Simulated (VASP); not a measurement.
All values below come from PBE GGA, VASP's PBE PAW potentials (set 64) (plane waves; VASP 6.6.1).

A VASP calculation is set up with these files.

POSCAR:
```
Ag
1
   -0.0000000000     2.1111857631     2.1111857631
    2.1111857631    -0.0000000000     2.1111857631
    2.1111857631     2.1111857631     0.0000000000
Ag
1
Direct
  0.0000000000   0.0000000000   0.0000000000
```

**KPOINTS**
```
K-points
0
G
13 13 13
```

**INCAR**
```
SYSTEM = Ag
PREC = Accurate; ENCUT = 400; LREAL = F
LASPH = T
EDIFF = 1E-8; NELM = 100; ALGO = Normal
LMAXMIX = 4
ISMEAR = 1; SIGMA = 0.1
GGA = PE
IBRION = 1; NSW = 30; ISIF = 2
EDIFFG = -0.001
LWAVE = F; LCHARG = F
```

POTCAR, in this order: Ag (PBE.64 set). Program: vasp_std.

Output

OUTCAR:
```
 ion  position               nearest neighbor table
   1  0.000  0.000  0.000-
  LATTYP: Found a face centered cubic cell.
 ALAT       =     4.2223715262
 Subroutine PRICEL returns:
 Original cell was already a primitive cell.
 Subroutine GETGRP returns: Found 48 space group operations
The static configuration has the point symmetry O_h .
The dynamic configuration has the point symmetry O_h .
 Subroutine INISYM returns: Found 48 space group operations
 Subroutine IBZKPT returns following result:
 Found     84 irreducible k-points:

 Following reciprocal coordinates:
            Coordinates               Weight
  0.000000  0.000000  0.000000      1.000000
  0.076923  0.000000  0.000000      8.000000
  0.153846  0.000000  0.000000      8.000000
  0.230769  0.000000  0.000000      8.000000
  0.307692  0.000000  0.000000      8.000000
  0.384615  0.000000  0.000000      8.000000
  0.461538  0.000000  0.000000      8.000000
  0.076923  0.076923  0.000000      6.000000
  0.153846  0.076923  0.000000     24.000000
  0.230769  0.076923  0.000000     24.000000
...
```

**OSZICAR**
```
       N       E                     dE             d eps       ncg     rms          rms(c)
DAV:   1     0.353293395335E+02    0.35329E+02   -0.48951E+03  1648   0.870E+02
DAV:   2    -0.259677095678E+01   -0.37926E+02   -0.35984E+02  1549   0.178E+02
DAV:   3    -0.292613420271E+01   -0.32936E+00   -0.32924E+00  1806   0.192E+01
DAV:   4    -0.292689841761E+01   -0.76421E-03   -0.76421E-03  1724   0.899E-01
DAV:   5    -0.292690514205E+01   -0.67244E-05   -0.67252E-05  1704   0.768E-02    0.405E+00
DAV:   6    -0.270754705485E+01    0.21936E+00   -0.11285E+00  1541   0.113E+01    0.278E+00
DAV:   7    -0.270286105536E+01    0.46860E-02   -0.45760E-03  1615   0.737E-01    0.161E+00
DAV:   8    -0.270081550713E+01    0.20455E-02   -0.68613E-04  1551   0.279E-01    0.468E-02
DAV:   9    -0.270082711105E+01   -0.11604E-04   -0.77169E-06  1786   0.257E-02    0.125E-02
DAV:  10    -0.270083301879E+01   -0.59077E-05   -0.34684E-06  1633   0.232E-02    0.291E-03
DAV:  11    -0.270083288442E+01    0.13437E-06   -0.46616E-08  1781   0.218E-03    0.502E-04
DAV:  12    -0.270083285732E+01    0.27099E-07   -0.37470E-09   993   0.644E-04    0.838E-05
DAV:  13    -0.270083286341E+01   -0.60900E-08   -0.99424E-11   798   0.117E-04
   1 F= -.27008329E+01 E0= -.27006389E+01  d E =-.270083E+01
```

OUTCAR:
```
------------------------ aborting loop because EDIFF is reached ----------------------------------------
  FORCE on cell =-STRESS in cart. coord.  units (eV):
  Direction    XX          YY          ZZ          XY          YZ          ZX
  --------------------------------------------------------------------------------------
  Total       -0.5296755     -0.5296755     -0.5296755      0.0000000     -0.0000000     -0.0000000
  in kB      -45.0932092    -45.0932092    -45.0932092      0.0000000     -0.0000000     -0.0000000
  external PRESSURE =     -45.0932092 kB  Pullay stress =       0.0000000 kB
  volume of cell :       18.82
      direct lattice vectors                 reciprocal lattice vectors
     0.000000000  2.111185763  2.111185763    -0.236833730  0.236833730  0.236833730
     2.111185763  0.000000000  2.111185763     0.236833730 -0.236833730  0.236833730
     2.111185763  2.111185763  0.000000000     0.236833730  0.236833730 -0.236833730
 POSITION                                       TOTAL-FORCE (eV/Angst)
 -----------------------------------------------------------------------------------
      0.00000      0.00000      0.00000         0.000000     -0.000000     -0.000000
 -----------------------------------------------------------------------------------
    total drift:                                0.000000      0.000000      0.000000
  FREE ENERGIE OF THE ION-ELECTRON SYSTEM (eV)
  ---------------------------------------------------
  free  energy   TOTEN  =        -2.7008328634 eV

  energy  without entropy=       -2.7002509870  energy(sigma->0) =       -2.70063890

 reached required accuracy - stopping structural energy minimisation
```
(Selected blocks of OUTCAR.)

The compound is Ag in the fcc structure. This cell is one point of a volume scan, at 1.06 of the reference volume. The start is the result of an earlier pass.
